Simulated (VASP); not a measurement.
VASP runs on CdF2 (space group Fm-3m) share one base input (PBE GGA, plane waves, VASP's PBE PAW potentials (set 64)) and change the settings named in each case.

File KPOINTS:
```
Automatic mesh
0
Gamma
7 7 7
0 0 0
```

**POSCAR**
```
CdF2
1
    0.0000000000     2.6918780000     2.6918780000
    2.6918780000     0.0000000000     2.6918780000
    2.6918780000     2.6918780000     0.0000000000
Cd F
1 2
Direct
  0.0000000000   0.0000000000   0.0000000000
  0.2500000000   0.2500000000   0.2500000000
  0.7500000000   0.7500000000   0.7500000000
```

INCAR:
```
SYSTEM=CdF2
PREC=Accurate; ENCUT=400; LREAL=.FALSE.
LASPH=.TRUE.
EDIFF=1E-6; NELM=100; ALGO=Normal
LMAXMIX=4
ISMEAR=0; SIGMA=0.01
GGA=PE
ISIF=2
LWAVE=.FALSE.; LCHARG=.FALSE.
```

POTCAR, in this order: Cd F (PBE.64 set). Program: vasp_std.

```json
[
 {"change": "base run", "E(σ→0) (eV/atom)": "-3.6272", "pressure (GPa)": "-3.36"},
 {"change": "GGA removed, POTCAR Cd F (LDA.64 set)", "E(σ→0) (eV/atom)": "-4.2478", "pressure (GPa)": "-14.21"},
 {"change": "GGA_COMPAT = .FALSE., LNONCOLLINEAR = .TRUE., LSORBIT = .TRUE., MAGMOM = 0.0 0.0 0.0 0.0 0.0 0.0 0.0 0.0 0.0, program vasp_ncl", "E(σ→0) (eV/atom)": "-3.6350", "pressure (GPa)": "-3.33"},
 {"change": "KPOINTS 6×6×6 Γ-centred mesh", "E(σ→0) (eV/atom)": "?", "pressure (GPa)": "?"}
]
```

### Question
Complete the blanks.

### Answer

- KPOINTS 6×6×6 Γ-centred mesh, E(σ→0) (eV/atom): -3.6296
- KPOINTS 6×6×6 Γ-centred mesh, pressure (GPa): -3.18

Energies of different potentials or functionals have different zeros.  At this cut-off the pressure carries a Pulay error, which lowers it and may be large enough to reverse its sign, so the negative values do not show that the cell would shrink in a converged calculation.

The structure comes from a computed database's CdF2 entry; how it stands against other phases isn't given here. The cell was not relaxed at this level, its lattice was scaled by up to 2.5 %.
